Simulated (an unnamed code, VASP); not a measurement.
# PbS in two plane-wave programs, part 2 of 2

Aim: how closely do two programs agree when they are given the same cell, functional and k mesh? The cell is taken from a series of runs on this material, whose earlier steps may have relaxed, scaled, displaced or heated it; both programs get it as it stands.

VASP 6.6.1 and the unnamed code.

So far. Step 2 (VASP: single point, HSE06): The run ends at a pressure of 1.70 GPa.

**3. The unnamed code: single point, HSE06**

Level of this step: the unnamed code beside VASP: Kohn-Sham DFT, plane waves, HSE06 (unnamed code).

The unnamed code runs on its PAW soft_1 files.

The same cell, functional, mesh and smearing now go to the unnamed code.

input.yaml reads:

```yaml
crystal:
  lattice:
    - [4.173931, 0.0, 0.0]
    - [0.0, 4.173931, 0.0]
    - [0.0, 0.0, 5.8989428757]
  atoms:
    - { symbol: Pb, position: [0.0, 0.0, 0.0] }
    - { symbol: Pb, position: [0.5, 0.5, 0.5] }
    - { symbol: S, position: [1.0, 0.0, 0.5] }
    - { symbol: S, position: [0.5, 0.5, 1.0] }
kpoints:
  mp_grid: { grid: [5, 5, 3] }
scf:
  occupations: { method: fermi_dirac, width: 0.02 }
hamiltonian:
  xc: hse06
  pseudopotentials: { kind: paw, paw: { folder: soft_1 } }
basis:
  ecutwfc: 600
output:
  forces: true
  stress: true
  write_density: true
  write_potential: true
  elf: true
  volumetric_format: npy
```

Started as:

```bash
dft run input.yaml --threads 8 --pin off --max-ram 18432MiB --backend cpu --events-out ev --progress --plain --runs-dir out
```

Numbers of over 12 decimals in the logs are rounded to 6 here.

Output:

```text
Warning: output.stress: scf.convergence.dr2_threshold = 1e-7 eV (the SCF's general default) is looser than the 4e-10 eV advised for a printed stress (1e-10 eV for each atom of the cell: 4). What an SCF threshold leaves in a stress goes as its square root, and in the free energy as the threshold itself, and one threshold admits the most on a small cell: [figures from the program's tests cut] Set scf.convergence.dr2_threshold to 4e-10 eV or tighter. The threshold is an SCF's pass mark: one that does not reach it within its budget of iterations ends unconverged, or closes short of it on a stop that the run arms, and scf.convergence.dr2_threshold's page says what that costs each kind of run
Warning: output.stress: scf.exx.energy_threshold = 1e-6 eV is looser than the 4e-8 eV advised for a stress under a hybrid functional (1e-8 eV for each atom of the cell: 4). Every SCF of the exchange loop can meet its threshold on dr2 while the loop round them stops early: no threshold on dr2 bounds what that leaves in the stress. Set scf.exx.energy_threshold to 4e-8 eV or tighter. The threshold is the loop's pass mark: a loop that does not reach it within its budget of cycles ends unconverged, and scf.exx.energy_threshold's page has the law
Engine: dft, aarch64-unknown-linux-gnu
Pseudopotentials: kind: paw
Pseudopotential: Pb, paw, valence charge 14, recommended cutoff 420 eV (normal), soft_1/Pb.paw
Pseudopotential: S, paw, valence charge 6, recommended cutoff 420 eV (normal), soft_1/S.paw
Functional definition: HSE06
  parameter a = 0.25
  parameter omega = 0.11/bohr
  exchange = pbe_x - a*pbe_x_sr(omega) + a*exact_x_sr(omega)
  correlation = pbe_c
Crystal: 4 atoms, lattice volume = 102.770 Å³
Basis set: ecut = 600 eV, 3411 PW (Γ), exchange–correlation on 72×72×96 points (8 copies of the dense FFT grid, shifted against one another)
Bands: 24, of which v1, the nominal top of the filled ones, is band 20 counted from 1 (19 counted from 0)
Symmetry: 32 space group operations
Space group: I4/mmm (ITA 139), of the structure as read, at distance tolerance 4.7e-5 Å
k-points: 12 of 75
Non-local potential: Pb, projectors of the file, l = 0: 2, l = 1: 2, l = 2: 2, l = 3: 1
Non-local potential: S, projectors of the file, l = 0: 2, l = 1: 2, l = 2: 1
PAW form: soft (Blöchl's): semilocal exchange-correlation on the pseudo side does not see the compensation charge
PAW frozen core: Pb, regenerated for the run's functional, and the local potential with it (the file was generated under x = pbe(κ = 0.804, μ = 0.219515), c = pbe(β = 0.066725))
PAW frozen core: S, regenerated for the run's functional, and the local potential with it (the file was generated under x = pbe(κ = 0.804, μ = 0.219515), c = pbe(β = 0.066725))
PAW one-centre angular grid: Pb, 590 points (default); XC on 64 Gauss nodes
PAW one-centre angular grid: S, 110 points (default); XC on 64 Gauss nodes
Initial density: superposition of atomic densities (chi_scale 0.1, normalization cell, long waves kept (reshape's long-wave potential 0.00 eV rms))
Initial wavefunctions: pseudopotential atomic-orbital guess
Functional: x = pbe(κ = 0.804, μ = 0.219515), c = pbe(β = 0.066725), warm-up for x = pbe(κ = 0.804, μ = 0.219515) + 0.25 (exact − pbe) at short range (hse, ω = 0.207870 Å⁻¹), c = pbe(β = 0.066725); HSE06 as pw.x's `hse` composes it (authors' and Libxc's form: `xc: wpbeh`)
SCF iter   1: F=—  HF=-25624.469771 eV  |F-HF|=—  |Δ(HF+E_count)|=         —  Δρ=3.02e-2  dr2=2.06e0  ethr=1.00e-1  ⟨swp⟩=4.7  Hψ=803  notcnv=0
preconditioner: auto → none  [insulator: Δε(μ)=1.817 eV  Ē_g=14.142 eV  σ=0.020 eV  W_gap=1.00  n_scr=20 (ndim 8)  ℏωp=23.2 eV  f_vac=0.000  D(μ)=0.00/eV (n_scr^D=0)]
iter 2 solved again at ethr=4.45e-4 eV; its pass at ethr=5.15e-3 eV (dr2=1.78e-1 eV) is discarded
SCF iter   2: F=—  HF=-25624.025235 eV  |F-HF|=—  |Δ(HF+E_count)|=   4.45e-1  Δρ=1.08e-2  dr2=1.71e-1  ethr=4.45e-4  ⟨swp⟩=5.0  Hψ=1375  notcnv=0  defer=3
SCF iter   3: F=—  HF=-25624.004725 eV  |F-HF|=—  |Δ(HF+E_count)|=   2.05e-2  Δρ=2.93e-3  dr2=6.24e-3  ethr=4.28e-4  ⟨swp⟩=5.2  Hψ=684  notcnv=0  defer=2
SCF iter   4: F=-25624.006762 eV  HF=-25624.006787 eV  |F-HF|=2.49e-5  |Δ(HF+E_count)|=   2.06e-3  Δρ=2.55e-4  dr2=6.55e-5  ethr=1.56e-5  ⟨swp⟩=5.8  Hψ=819  notcnv=0  defer=5
SCF 1 stopped early in 4 iterations: F = -25624.006762 eV  dr2 = 6.55e-5
  greatest PAW one-centre occupation: 0.981 electrons in one spin orbital (limit 2), on the Pb atom at site 1 (counted from 0), in its partial waves of l = 2
Initial density: handed on by an earlier stage of this run
Initial wavefunctions: those handed on with the density
Functional: x = pbe(κ = 0.804, μ = 0.219515) + 0.25 (exact − pbe) at short range (hse, ω = 0.207870 Å⁻¹), c = pbe(β = 0.066725); HSE06 as pw.x's `hse` composes it (authors' and Libxc's form: `xc: wpbeh`)
Exchange kernel: α = 0.2500, screened, ω = 0.2079 Å⁻¹, Wigner–Seitz truncation, v(0) = 1044.4937 eV·Å³, q-mesh 5×5×3, nearest image of the exchange supercell L = 17.70 Å, pair-density grid 24×24×32, without the augmentation charges, whose exchange is taken in its separable form by FFT convolution over the k-point mesh (sized by the pseudopotential files, 36×36×48 at the most), smooth part of the exact exchange by density-matrix convolution
Frozen-core exchange: fock
SCF iter   1: F=—  HF=-25631.988864 eV  |F-HF|=—  |Δ(HF+E_count)|=         —  Δρ=5.70e-3  dr2=2.59e-2  ethr=1.64e-6  ⟨swp⟩=8.9  Hψ=1486  notcnv=0
preconditioner: auto → none  [insulator: Δε(μ)=1.933 eV  Ē_g=16.043 eV  σ=0.020 eV  W_gap=1.00  n_scr=20 (ndim 8)  ℏωp=23.2 eV  f_vac=0.000  D(μ)=0.00/eV (n_scr^D=0)]
SCF iter   2: F=—  HF=-25631.978859 eV  |F-HF|=—  |Δ(HF+E_count)|=   1.00e-2  Δρ=1.45e-3  dr2=2.65e-3  ethr=1.64e-6  ⟨swp⟩=4.7  Hψ=1045  notcnv=0
SCF iter   3: F=—  HF=-25631.988763 eV  |F-HF|=—  |Δ(HF+E_count)|=   9.90e-3  Δρ=8.87e-4  dr2=8.03e-4  ethr=1.64e-6  ⟨swp⟩=5.2  Hψ=991  notcnv=0
SCF iter   4: F=—  HF=-25631.988500 eV  |F-HF|=—  |Δ(HF+E_count)|=   2.63e-4  Δρ=1.40e-4  dr2=3.49e-5  ethr=1.64e-6  ⟨swp⟩=3.9  Hψ=603  notcnv=0
SCF iter   5: F=-25631.988677 eV  HF=-25631.988678 eV  |F-HF|=1.32e-6  |Δ(HF+E_count)|=   1.78e-4  Δρ=6.76e-5  dr2=3.72e-6  ethr=3.83e-8  ⟨swp⟩=5.2  Hψ=926  notcnv=0  defer=1
SCF 2 stopped early in 5 iterations: F = -25631.988677 eV  dr2 = 3.72e-6
  greatest PAW one-centre occupation: 0.982 electrons in one spin orbital (limit 2), on the Pb atom at site 1 (counted from 0), in its partial waves of l = 2
hybrid outer 1: dexx = +1.158e-2 eV, tail = 4.19e-5 eV
Exchange kernel: α = 0.2500, screened, ω = 0.2079 Å⁻¹, Wigner–Seitz truncation, v(0) = 1044.4937 eV·Å³, q-mesh 5×5×3, nearest image of the exchange supercell L = 17.70 Å, pair-density grid 24×24×32, without the augmentation charges, whose exchange is taken in its separable form by FFT convolution over the k-point mesh (sized by the pseudopotential files, 36×36×48 at the most), smooth part of the exact exchange by density-matrix convolution
Frozen-core exchange: fock
SCF iter   1: F=—  HF=-25631.988318 eV  |F-HF|=—  |Δ(HF+E_count)|=         —  Δρ=3.76e-5  dr2=1.12e-6  ethr=5.23e-7  ⟨swp⟩=5.2  Hψ=666  notcnv=0
preconditioner: auto → none  [insulator: Δε(μ)=1.936 eV  Ē_g=16.009 eV  σ=0.020 eV  W_gap=1.00  n_scr=20 (ndim 8)  ℏωp=23.2 eV  f_vac=0.000  D(μ)=0.00/eV (n_scr^D=0)]
SCF iter   2: F=—  HF=-25631.988320 eV  |F-HF|=—  |Δ(HF+E_count)|=   1.97e-6  Δρ=1.31e-5  dr2=1.07e-7  ethr=2.63e-9  ⟨swp⟩=5.2  Hψ=888  notcnv=0  defer=1
SCF iter   3: F=—  HF=-25631.988320 eV  |F-HF|=—  |Δ(HF+E_count)|=   1.06e-8  Δρ=6.06e-6  dr2=1.77e-8  ethr=1.90e-10  ⟨swp⟩=3.3  Hψ=595  notcnv=0  defer=4
SCF iter   4: F=-25631.988320 eV  HF=-25631.988320 eV  |F-HF|=1.84e-9  |Δ(HF+E_count)|=   1.06e-7  Δρ=1.45e-6  dr2=2.23e-9  ethr=2.31e-11  ⟨swp⟩=5.3  Hψ=989  notcnv=0  defer=2
SCF 3 converged in 4 iterations: F = -25631.988320 eV  dr2 = 2.23e-9
  Residual-converged pass: ⟨swp⟩=3.1  Hψ=548  notcnv=0  max |occ|·‖R‖ = 2.4e-6 eV (tolerance 2.4e-6 eV)  dr2=2.23e-9  dr2_onsite=6.23e-10  max |Δocc| = 0.0e0
hybrid outer 2: dexx = +4.696e-7 eV, tail = 1.59e-8 eV, Δε = 2.29e-3 eV (about 6.93e-5 eV left of the loop's levels)
hybrid SCF converged: 2 outer / 9 inner (+4 warm-up), last move |dexx| = 4.70e-7 eV, tail = 1.59e-8 eV
Stability not checked: this state was not tested for a lower state beside it, because the functional holds exact exchange (a hybrid, or Hartree-Fock), whose exchange loop this test does not read (fock_operator; see scf.lower_state_search)
Free energy (F): -25631.988320 eV
Frozen-core exchange: fock
Harris-Foulkes:  -25631.988320 eV  (|F-HF|=1.84e-9)
Internal energy: -25631.988320 eV  (E = F + TS)
E sigma→0 (E₀):  -25631.988320 eV
Fermi energy:    9.003046 eV
--- Per-component energies (eV) ---
  E_band       = -158.180118
  E_kinetic    = 793.460763
  E_local      = -2353.929366  (includes V_loc(G=0)·N_el)
  E_nonlocal   = 679.397173
  E_hartree    = 889.857062
  E_xc         = -473.126946
  E_vxc        = -355.234873  (∫ρ·V_xc dr)
  E_exx        = -85.173503  (= α·E_x^exact, valence–valence)
  E_paw        = -22040.867165  (= ΣΔE_a)
  E_vpaw       = -531.238204  (= ΣTr[D̂ρ^β])
  E_aug_tail   = -0.000016  (compensation charges beyond the density's cutoff)
  E_ewald      = -3042.081142
  E_core_change = 0.474821  (= ΣΔE_core)
  E_smearing   = -0.000000  (= −TS)
  E_closure    = -0.000000  (closes the sum)
  Σ components = -25631.988320   (vs F -25631.988320, Δ=0.00e0)
--- Forces (eV/Å), atoms counted from 1 ---
  atom   1  Pb     0.00000000     0.00000000     0.00000000
  atom   2  Pb    -0.00000000    -0.00000000     0.00000000
  atom   3  S      0.00000000     0.00000000    -0.00000000
  atom   4  S      0.00000000    -0.00000000    -0.00000000
  max |Σ_I F_I| component: 1.68e-29 eV/Å
--- Stress (GPa, compression-positive) ---
        2.243922       0.000000       0.000000
        0.000000       2.243922       0.000000
        0.000000       0.000000       0.914685
  P = ⅓ Tr σ = 1.8008 GPa (18.008 kbar)
--- Band table (eV; the first three rows and the last of 12) ---
  k-point 0: bands = [... 16 lower, 4.4736, 5.8777, 5.8855, 5.8855, 12.8211]
  k-point 1: bands = [... 16 lower, 4.8523, 5.5116, 5.5116, 7.1956, 11.4300]
  k-point 2: bands = [... 16 lower, 5.3286, 5.5762, 6.1238, 6.7581, 12.4375]
  k-point 11: bands = [... 16 lower, 4.0278, 4.6743, 6.2776, 6.5459, 11.9482]
  guard bands above this table: 3 of the run's 24 bands. The solve was not asked for them (output.publish_guard_bands: true or output.eigenvalues: true publishes all)
```

Together with a second run for the bands (not shown), it took 15 min on 8 threads of Arm Neoverse N1, shared host.

The run ends at a pressure of 1.80 GPa.

**4. Comparison**

Known differences besides the potentials themselves: exact exchange at q = 0 is treated differently, which shows on coarse meshes; VASP keeps PBE cores, the unnamed code makes them for the functional; the cutoff is 600 eV in the unnamed code and 400 eV in VASP; VASP takes a coarser grid for exact exchange (PRECFOCK = Fast). Total energies have different zeros and are not compared.

Both answers:

```
              quantity  unnamed  VASP  difference
        pressure (GPa)    1.80   1.70       +0.10
gap on the k mesh (eV)   1.936  1.935      +0.002
```

A gap on the mesh is an upper bound, since the band edges may lie between its points; neither run holds spin-orbit coupling, which can move the band edges of a compound of Pb.

**5. Outcome**

```json
{"difference in gap on the k mesh (single point, HSE06)": "0.0016 eV"}
```

In words: The difference in gap on the k mesh is 0.0016 eV (single point, HSE06), within the 0.08 eV picked in this series as the mark of a large difference. How closely two codes agree says nothing of how well the functional describes the real material.

[Lines on the potential files, build, host, timing and source positions are cut from VASP's logs without a mark.]

[Logs are printed without paths, hosts, clocks, repeated set-up lines and the standing remarks that a program may print on its own settings, such as how far it seeks lower states.]

[Hosts, paths, dates, database ids (printed as entryN), source tags and the programs' standing remarks are cut or masked in the printed files.]

[VASP runs that did not converge can be left out without a line of their own.]
